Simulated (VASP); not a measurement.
Given:

```
FePt
1.0
    2.72794     0.00000     0.00000
    0.00000     2.72794     0.00000
    0.00000     0.00000     3.75704
Fe Pt
1 1
Cartesian
  0.00000   0.00000   0.00000
  1.36397   1.36397   1.67852
```
Starting moments (μB, in the order of the record's atoms Fe Pt): 2.9 0.3.

Calculation: PBE GGA, VASP's PBE PAW potentials (set 64) (plane waves; VASP). Run with 480 eV cut-off, 12×12×10 Γ-centred mesh, first-order Methfessel-Paxton smearing of 0.10 eV, potentials Fe Pt.

Unless said otherwise, spin-orbit coupling is left out, though it shifts the bands of the heavy elements here.

Estimate the cell moment, energy per atom (σ→0), pressure, largest force, band gap (on the k-mesh) with the smallest direct gap where there is one.

The band gap (on the k-mesh) comes out as none (metal, semimetal or under 0.01 eV), the cell moment is 3.27 μB and the energy per atom (σ→0) is -7.315 eV/atom. The pressure is 4.29 GPa and the largest force comes out as 1.731 eV/Å.

Give the moment on each site (PAW-sphere projection).

```tsv
site	moment (μB)
Fe1	2.90
Pt2	0.34
```

The absolute energy has meaning only against runs of the same code, potentials and settings.

The compound is FePt in the L1_0 structure. This cell was strained or had an atom moved on purpose.
